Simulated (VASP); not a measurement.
Here is the system:

```
Rh
1.0
    0.00000     1.88737     1.88737
    1.88737     0.00000     1.88737
    1.88737     1.88737     0.00000
Rh
1
Direct
  0.00000   0.00000   0.00000
```

Level of theory: PBEsol GGA, VASP's PBE PAW potentials (set 64) (plane waves; VASP 6.6.1). Run with 480 eV cut-off, 20×20×20 Γ-centred mesh, first-order Methfessel-Paxton smearing of 0.10 eV, potentials Rh_pv.

Each row applies one change to this cell, which was relaxed at other settings and keeps the small stress of the first row; at a fixed cut-off the stress holds a Pulay part, so it need not integrate to ΔE exactly. Stress is in GPa, positive when the cell is compressed.

```json
[
 {"change": "none", "ΔE (meV/atom)": "0.0", "σxx": "1.15", "σyy": "1.15", "σzz": "1.15", "largest shear component, with its sign (GPa)": "0.00", "largest force (eV/Å)": "0.000"},
 {"change": "biaxial strain of +0.5 % in the xy plane", "ΔE (meV/atom)": "0.4", "σxx": "-2.20", "σyy": "-2.20", "σzz": "-0.95", "largest shear component, with its sign (GPa)": "0.00", "largest force (eV/Å)": "0.000"},
 {"change": "biaxial strain of -0.5 % in the xy plane", "ΔE (meV/atom)": "2.5", "σxx": "4.71", "σyy": "4.71", "σzz": "3.34", "largest shear component, with its sign (GPa)": "0.00", "largest force (eV/Å)": "0.000"},
 {"change": "biaxial strain of +1.0 % in the xy plane", "ΔE (meV/atom)": "3.5", "σxx": "-5.36", "σyy": "-5.36", "σzz": "-2.93", "largest shear component, with its sign (GPa)": "0.00", "largest force (eV/Å)": "0.000"},
 {"change": "biaxial strain of -1.0 % in the xy plane", "ΔE (meV/atom)": "8.1", "σxx": "8.51", "σyy": "8.51", "σzz": "5.64", "largest shear component, with its sign (GPa)": "0.00", "largest force (eV/Å)": "0.000"},
 {"change": "biaxial strain of +1.5 % in the xy plane", "ΔE (meV/atom)": "9.3", "σxx": "-8.33", "σyy": "-8.33", "σzz": "-4.80", "largest shear component, with its sign (GPa)": "0.00", "largest force (eV/Å)": "0.000"},
 {"change": "biaxial strain of -1.5 % in the xy plane", "ΔE (meV/atom)": "16.9", "σxx": "12.53", "σyy": "12.53", "σzz": "8.06", "largest shear component, with its sign (GPa)": "0.00", "largest force (eV/Å)": "0.000"},
 {"change": "biaxial strain of +2.0 % in the xy plane", "ΔE (meV/atom)": "17.5", "σxx": "-11.13", "σyy": "-11.13", "σzz": "-6.56", "largest shear component, with its sign (GPa)": "0.00", "largest force (eV/Å)": "0.000"},
 {"change": "biaxial strain of -2.0 % in the xy plane", "ΔE (meV/atom)": "29.1", "σxx": "16.80", "σyy": "16.80", "σzz": "10.61", "largest shear component, with its sign (GPa)": "0.00", "largest force (eV/Å)": "0.000"},
 {"change": "biaxial strain of +2.5 % in the xy plane", "ΔE (meV/atom)": "28.1", "σxx": "-13.76", "σyy": "-13.76", "σzz": "-8.23", "largest shear component, with its sign (GPa)": "0.00", "largest force (eV/Å)": "0.000"},
 {"change": "biaxial strain of -2.5 % in the xy plane", "ΔE (meV/atom)": "44.8", "σxx": "21.32", "σyy": "21.32", "σzz": "13.29", "largest shear component, with its sign (GPa)": "0.00", "largest force (eV/Å)": "0.000"},
 {"change": "biaxial strain of +3.0 % in the xy plane", "ΔE (meV/atom)": "40.9", "σxx": "-16.22", "σyy": "-16.22", "σzz": "-9.81", "largest shear component, with its sign (GPa)": "0.00", "largest force (eV/Å)": "0.000"},
 {"change": "biaxial strain of -3.0 % in the xy plane", "ΔE (meV/atom)": "64.2", "σxx": "26.10", "σyy": "26.10", "σzz": "16.11", "largest shear component, with its sign (GPa)": "0.00", "largest force (eV/Å)": "0.000"}
]
```

Failed runs are left out, and for metals the shear rows, which the mesh's noise covers.

The compound is Rh in the fcc structure.
